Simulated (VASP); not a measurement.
# In4Te3 (R-3m) in VASP: further runs

In4Te3 is run at these levels: PBE; tasks: single point.

Program: VASP 6.6.1. These are calculated values, not measurements. Logs are shortened: lines on timing, memory, paths and dates and some standing lists are left out, and cuts for length are marked.

### Step 1. The cell of the first run

Symmetry: R-3m, No. 166, trigonal system. Conventional cell: a = 7.152 Å, b = 7.152 Å, c = 15.401 Å, α = 90.00°, β = 90.00°, γ = 120.00°. Within 4.3 Å of In (site symmetry 2/m) lie 4 Te at 3.29 Å and 6 In at 3.58 Å. In (site symmetry -3m) has 6 Te at 3.29 Å and 6 In at 3.58 Å within 4.3 Å. Te (site symmetry 2/m) has 6 In at 3.29 Å and 4 Te at 3.58 Å within 4.3 Å.

The cell was generated, and may not be a known phase.

### Step 2. Single point, PBE

File INCAR:

```
PREC = Accurate ; ENCUT = 500
EDIFF = 1E-6 ; ISMEAR = 0
SIGMA = 0.2 ; LREAL = F
LASPH = T ; NELM = 120
ALGO = Normal ; ISIF = 2
LWAVE = F ; LCHARG = F
GGA = PE ; NBANDS = 44
GGA_COMPAT = F
```

File KPOINTS:

```
regular mesh
0
Gamma
  3 3 3
```

File POSCAR:

```
In4Te3
1.0
    3.5760945731      2.0646591644      5.1337714283
   -3.5760945731      2.0646591644      5.1337714283
    0.0000000000     -4.1293183288      5.1337714283
In Te
4 3
Direct
    0.0000000000      0.0000000000      0.5000000000
    0.5000000000      0.0000000000      0.0000000000
    0.0000000000      0.5000000000      0.0000000000
    0.5000000000      0.5000000000      0.5000000000
    0.5000000000      0.5000000000      0.0000000000
    0.0000000000      0.5000000000      0.5000000000
    0.5000000000      0.0000000000      0.5000000000
```

Potentials or basis: VASP PAW PBE potentials, release 64 (In_d, Te).

Launch:

```sh
cat potpaw_PBE.64/In_d/POTCAR potpaw_PBE.64/Te/POTCAR > POTCAR
mpirun -np 1 vasp_std > vasp.out
```

OUTCAR:

```text
PREC = Accurate
   ENCUT = 500
   EDIFF = 1E-6
   ISMEAR = 0
   LREAL = F
   LASPH = T
   NELM = 120
   ISIF = 2
   GGA = PE

 ion  position               nearest neighbor table
   1  0.000  0.000  0.500-   6 3.29   7 3.29   6 3.29   7 3.29   3 3.58   2 3.58   2 3.58   3 3.58
                             4 3.58   4 3.58
   2  0.500  0.000  0.000-   7 3.29   7 3.29   5 3.29   5 3.29   1 3.58   4 3.58   4 3.58   1 3.58
                             3 3.58   3 3.58
   3  0.000  0.500  0.000-   6 3.29   6 3.29   5 3.29   5 3.29   1 3.58   1 3.58   4 3.58   4 3.58
                             2 3.58   2 3.58
   4  0.500  0.500  0.500-   5 3.29   5 3.29   7 3.29   6 3.29   7 3.29   6 3.29   2 3.58   3 3.58
                             3 3.58   2 3.58   1 3.58   1 3.58
   5  0.500  0.500  0.000-   4 3.29   4 3.29   2 3.29   3 3.29   2 3.29   3 3.29   6 3.58   7 3.58
                             7 3.58   6 3.58
   6  0.000  0.500  0.500-   3 3.29   3 3.29   4 3.29   1 3.29   1 3.29   4 3.29   5 3.58   5 3.58
                             7 3.58   7 3.58
   7  0.500  0.000  0.500-   2 3.29   2 3.29   4 3.29   1 3.29   4 3.29   1 3.29   5 3.58   5 3.58
                             6 3.58   6 3.58

  LATTYP: Found a trigonal (rhomboedric) cell.
 ALAT       =     6.5883897076
 COS(alpha) =     0.4107637910

  Lattice vectors:

 A1 = (   3.5760945731,   2.0646591644,   5.1337714283)
 A2 = (  -3.5760945731,   2.0646591644,   5.1337714283)
 A3 = (   0.0000000000,  -4.1293183288,   5.1337714283)

Analysis of symmetry for initial positions (statically):
=====================================================================
 Subroutine PRICEL returns:
 Original cell was already a primitive cell.

 Routine SETGRP: Setting up the symmetry group for a
 trigonal (rhombohedral) supercell.

 Subroutine GETGRP returns: Found 12 space group operations
 (whereof 12 operations were pure point group operations)
 out of a pool of 12 trial point group operations.

The static configuration has the point symmetry D_3d.

Analysis of symmetry for dynamics (positions and initial velocities):
=====================================================================
 Subroutine PRICEL returns:
 Original cell was already a primitive cell.

 Routine SETGRP: Setting up the symmetry group for a
 trigonal (rhombohedral) supercell.

 Subroutine GETGRP returns: Found 12 space group operations
 (whereof 12 operations were pure point group operations)
 out of a pool of 12 trial point group operations.

The dynamic configuration has the point symmetry D_3d.

 Subroutine INISYM returns: Found 12 space group operations
 (whereof 12 operations are pure point group operations),
 and found     1 'primitive' translations

----------------------------------------------------------------------------------------

                                     Primitive cell

  volume of cell :     227.4286

  direct lattice vectors                    reciprocal lattice vectors
     3.576094573  2.064659164  5.133771428     0.139817331  0.080723574  0.064929524
    -3.576094573  2.064659164  5.133771428    -0.139817331  0.080723574  0.064929524
     0.000000000 -4.129318329  5.133771428     0.000000000 -0.161447148  0.064929524

  length of vectors
     6.588389708  6.588389708  6.588389708     0.174014438  0.174014438  0.174014438

  position of ions in fractional coordinates (direct lattice)
     0.000000000  0.000000000  0.500000000
     0.500000000  0.000000000  0.000000000
     0.000000000  0.500000000  0.000000000
     0.500000000  0.500000000  0.500000000
     0.500000000  0.500000000  0.000000000
     0.000000000  0.500000000  0.500000000
     0.500000000  0.000000000  0.500000000

  ion indices of the primitive-cell ions
   primitive index   ion index
                 1           1
                 2           2
                 3           3
                 4           4
                 5           5
                 6           6
                 7           7

----------------------------------------------------------------------------------------

 KPOINTS: regular mesh

Automatic generation of k-mesh.
 Grid dimensions read from file:
 generate k-points for:    3    3    3

 Generating k-lattice:

  Cartesian coordinates                     Fractional coordinates (reciprocal lattice)
     0.046605777  0.026907858  0.021643175     0.333333333 -0.000000000  0.000000000
    -0.046605777  0.026907858  0.021643175    -0.000000000  0.333333333  0.000000000
     0.000000000 -0.053815716  0.021643175     0.000000000  0.000000000  0.333333333

  Length of vectors
     0.058004813  0.058004813  0.058004813

  Shift w.r.t. Gamma in fractional coordinates (k-lattice)
     0.000000000  0.000000000  0.000000000

 Subroutine IBZKPT returns following result:
 ===========================================

 Found      6 irreducible k-points:

 Following reciprocal coordinates:
            Coordinates               Weight
  0.000000  0.000000  0.000000      1.000000
  0.333333  0.000000 -0.000000      6.000000
  0.333333  0.333333 -0.000000      6.000000
 -0.333333  0.333333  0.000000      6.000000
  0.333333  0.333333  0.333333      2.000000
 -0.333333  0.333333  0.333333      6.000000
   k-points           NKPTS =      6   k-points in BZ     NKDIM =      6   number of bands    NBANDS=     44
   number of dos      NEDOS =    301   number of ions     NIONS =      7
   total plane-waves  NPLWV = 110592
   dimension x,y,z NGX =    48 NGY =   48 NGZ =   48
   dimension x,y,z NGXF=    96 NGYF=   96 NGZF=   96
   ions per type =               4   3
   NGX,Y,Z   is equivalent  to a cutoff of  12.11, 12.11, 12.11 a.u.
   NGXF,Y,Z  is equivalent  to a cutoff of  24.22, 24.22, 24.22 a.u.
 SYSTEM =  unknown system
   PREC   = accura    normal or accurate (medium, high low for compatibility)
   ISTART =      0    job   : 0-new  1-cont  2-samecut
   ICHARG =      2    charge: 1-file 2-atom 10-const
   ISPIN  =      1    spin polarized calculation?
   LNONCOLLINEAR =      F non collinear calculations
   LSORBIT =      F    spin-orbit coupling
   LASPH  =      T    aspherical Exc in radial PAW
   ENCUT  =  500.0 eV  36.75 Ry    6.06 a.u.  12.01 12.01 12.01*2*pi/ulx,y,z
   NELM   =    120;   NELMIN=  2; NELMDL= -5     # of ELM steps
   EDIFF  = 0.1E-05   stopping-criterion for ELM
   LREAL  =      F    real-space projection
   EDIFFG = 0.1E-04   stopping-criterion for IOM
   NSW    =      0    number of steps for IOM
   IBRION =     -1    ionic relax: 0-MD 1-quasi-New 2-CG
   NFREE  =      0    steps in history (QN), initial steepest desc. (CG)
   ISIF   =      2    stress and relaxation
   ISYM   =      2    0-nonsym 1-usesym 2-fastsym
   POTIM  = 0.5000    time-step for ionic-motion
   TEBEG  =    0.0;   TEEND  =   0.0 temperature during run
   PSTRESS=    0.0 pullay stress
   NELECT =      70.0000    total number of electrons
   NUPDOWN=      -1.0000    fix difference up-down
   EMIN   =  10.00;   EMAX   =-10.00  energy-range for DOS
   EFERMI =   0.00;   METHOD = LEGACY
   ISMEAR =     0;   SIGMA  =   0.20  broadening in eV -4-tet -1-fermi 0-gaus
   EFERMI_NEDOS =   21; number of points for ismear=-14 and -15
   IALGO  =     38    algorithm
   IMIX   =      4    mixing-type and parameters
     AMIX     =   0.40;   BMIX     =  1.00
     AMIX_MAG =   1.60;   BMIX_MAG =  1.00
  volume/ion in A,a.u.               =      32.49       219.25
  Fermi-wavevector in a.u.,A,eV,Ry     =   1.105331  2.088773 16.623017  1.221757
  Thomas-Fermi vector in A             =   2.241817
   LORBIT       =      0    0 simple, 1 ext, 2 COOP (PROOUT), +10 PAW based schemes
   GGA     = PE    functional components
   LHFCALC =     F    Hartree Fock is set to
   AEXX    =    0.0000 exact exchange contribution
   IVDW    =     0    specifies the selected vdW correction
   LEPSILON=     F    determine dielectric tensor
   LRPA    =     F    only Hartree local field effects (RPA)
 non-spin polarized calculation
 Gauss-broadening in eV      SIGMA  =   0.20
  energy-cutoff  :      500.00
  volume of cell :      227.43
 maximum number of plane-waves:      5784
   NGX = 25   NGY = 25   NGZ = 25

 number of electron      70.0000014 magnetization

 Free energy of the ion-electron system (eV)
  ---------------------------------------------------
  ext. energy  EPLUGINS =         0.00000000
  ---------------------------------------------------
  free energy    TOTEN  =       -19.40106319 eV

  energy without entropy =      -19.34780906  energy(sigma->0) =      -19.37443613

 E-fermi :   5.7308     XC(G=0):  -9.1834

 val. band max:        5.5471312313   @ k =  -0.3333   0.3333   0.3333
 cond. band min:       5.8273479076   @ k =   0.3333   0.3333   0.3333
 fundamental gap:      0.2802166763
 Fermi energy:         5.7308028295

 k-point     1 :       0.0000    0.0000    0.0000
  band No.  band energies     occupation
      1      -8.9779      2.00000
      2      -8.9779      2.00000
      3      -8.9292      2.00000
      4      -8.9277      2.00000
      5      -8.9277      2.00000
      6      -8.8310      2.00000
[... 36 lines left out ...]
     43      11.0083      0.00000
     44      11.0430      0.00000

 k-point     2 :       0.3333    0.0000   -0.0000
  band No.  band energies     occupation
      1      -8.9592      2.00000
      2      -8.9540      2.00000
      3      -8.9167      2.00000
      4      -8.9163      2.00000
      5      -8.9033      2.00000
      6      -8.8027      2.00000
[... 36 lines left out ...]
     43       9.7491      0.00000
     44      10.4226      0.00000

 k-point     3 :       0.3333    0.3333   -0.0000
  band No.  band energies     occupation
      1      -8.9612      2.00000
      2      -8.9455      2.00000
      3      -8.9124      2.00000
      4      -8.9104      2.00000
      5      -8.9047      2.00000
      6      -8.8043      2.00000
[... 36 lines left out ...]
     43       9.8309      0.00000
     44      10.3841      0.00000

 k-point     4 :      -0.3333    0.3333    0.0000
  band No.  band energies     occupation
      1      -8.9438      2.00000
      2      -8.9397      2.00000
      3      -8.9094      2.00000
      4      -8.9040      2.00000
      5      -8.8979      2.00000
      6      -8.7811      2.00000
[... 36 lines left out ...]
     43       9.2905      0.00000
     44       9.8167      0.00000

 k-point     5 :       0.3333    0.3333    0.3333
  band No.  band energies     occupation
      1      -8.9708      2.00000
      2      -8.9708      2.00000
      3      -8.9231      2.00000
      4      -8.9160      2.00000
      5      -8.9160      2.00000
      6      -8.8140      2.00000
[... 36 lines left out ...]
     43       9.7611      0.00000
     44      10.3480      0.00000

 k-point     6 :      -0.3333    0.3333    0.3333
  band No.  band energies     occupation
      1      -8.9571      2.00000
      2      -8.9447      2.00000
      3      -8.9095      2.00000
      4      -8.9066      2.00000
      5      -8.9016      2.00000
      6      -8.8003      2.00000
[... 36 lines left out ...]
     43       8.8636      0.00000
     44       9.1884      0.00000

------------------------ aborting loop because EDIFF is reached ----------------------------------------

  FORCE on cell =-STRESS in cart. coord.  units (eV):
  Direction    XX          YY          ZZ          XY          YZ          ZX
  --------------------------------------------------------------------------------------
  -------------------------------------------------------------------------------------
  Total       -0.0002970     -0.0002970     -0.4500667      0.0000000     -0.0000000      0.0000000
  in kB       -0.0020919     -0.0020919     -3.1706063      0.0000000     -0.0000000      0.0000000
  external PRESSURE =      -1.0582634 kB  Pullay stress =       0.0000000 kB

 VOLUME and BASIS-vectors are now :
 -----------------------------------------------------------------------------
  energy-cutoff  :      500.00
  volume of cell :      227.43
      direct lattice vectors                 reciprocal lattice vectors
     3.576094573  2.064659164  5.133771428     0.139817331  0.080723574  0.064929524
    -3.576094573  2.064659164  5.133771428    -0.139817331  0.080723574  0.064929524
     0.000000000 -4.129318329  5.133771428     0.000000000 -0.161447148  0.064929524

 POSITION                                       TOTAL-FORCE (eV/Angst)
 -----------------------------------------------------------------------------------
      0.00000     -2.06466      2.56689         0.000000     -0.000000      0.000000
      1.78805      1.03233      2.56689        -0.000000      0.000000     -0.000000
     -1.78805      1.03233      2.56689        -0.000000      0.000000      0.000000
      0.00000      0.00000      7.70066        -0.000000     -0.000000     -0.000000
      0.00000      2.06466      5.13377         0.000000     -0.000000      0.000000
     -1.78805     -1.03233      5.13377        -0.000000     -0.000000      0.000000
      1.78805     -1.03233      5.13377         0.000000      0.000000     -0.000000
 -----------------------------------------------------------------------------------
    total drift:                                0.000000     -0.000000      0.000000

  FREE ENERGIE OF THE ION-ELECTRON SYSTEM (eV)
  ---------------------------------------------------
  free  energy   TOTEN  =       -19.4010631915 eV

  energy  without entropy=      -19.3478090611  energy(sigma->0) =      -19.37443613
```

Run time: 62 s. Hardware: 1 thread of Intel Xeon (Emerald Rapids), shared host; peak memory 0.33 GiB.

Results:

```yaml
Free_energy: -19.4011 eV
Pressure: -0.1 GPa
Band_gap_on_the_k_mesh: 0.01 eV (least direct gap 0.03 eV)
```

Caveat: the smearing spreads over this small gap; spin-orbit coupling is left out, which moves the levels of the heavy elements. A k mesh can miss the band edges.

### Step 3. Single point, PBE

This run uses another cell than the first one, of 32.56 Å³/atom.

File INCAR:

```
PREC = Accurate
ENCUT = 500
EDIFF = 1E-6
ISMEAR = 0
SIGMA = 0.2
LREAL = False
LASPH = True
NELM = 120
ALGO = Normal
ISIF = 2
LWAVE = False
LCHARG = False
GGA = PE
NBANDS = 44
GGA_COMPAT = False
```

KPOINTS is that of step 2.

File POSCAR:

```
In4Te3
1.0
    3.5498003218      2.0494781730      5.2210884719
   -3.5498003218      2.0494781730      5.2210884719
    0.0000000000     -4.0989563411      5.2210884739
In Te
4 3
Direct
    0.5000000000      0.5000000000      0.5000000000
    0.5000000000      0.5000000000      0.0000000000
    0.0000000000      0.5000000000      0.5000000000
    0.5000000000      0.0000000000      0.5000000000
    0.0000000000      0.0000000000      0.5000000000
    0.5000000000      0.0000000000      0.0000000000
    0.0000000000      0.5000000000      0.0000000000
```

Potentials or basis: VASP PAW PBE potentials, release 64 (In_d, Te).

Launch:

```sh
cat potpaw_PBE.64/In_d/POTCAR potpaw_PBE.64/Te/POTCAR > POTCAR
mpirun -np 1 vasp_std > vasp.out
```

It took 65 s on 1 thread of Intel Xeon 8481C, shared host; peak memory 0.33 GiB.

Results (log left out):

| Property | Result |
| --- | --- |
| Free energy | -19.9603 eV |
| Pressure | -0.6 GPa |
| Band gap on the k mesh | zero (bands 35 and 36 overlap by 0.64 eV) |

Levels at points of the mesh, in eV from the Fermi level:
```
           k point  band 31  band 32  band 33  band 34  band 35  band 36  band 37  band 38  band 39  band 40
(0.00, 0.00, 0.00)    -2.94    -2.69    -2.69    -2.23    -0.09     0.95     0.95     2.97     2.97     3.01
```

Caveat: the k points lie up to 0.37 Å⁻¹ apart, too coarse for converged energies and pressures of a metal; spin-orbit coupling is left out, which moves the levels of the heavy elements.

(Continued in part 2 of 3.)

The gap in the log of VASP goes by the Fermi energy; the results here count the filled bands.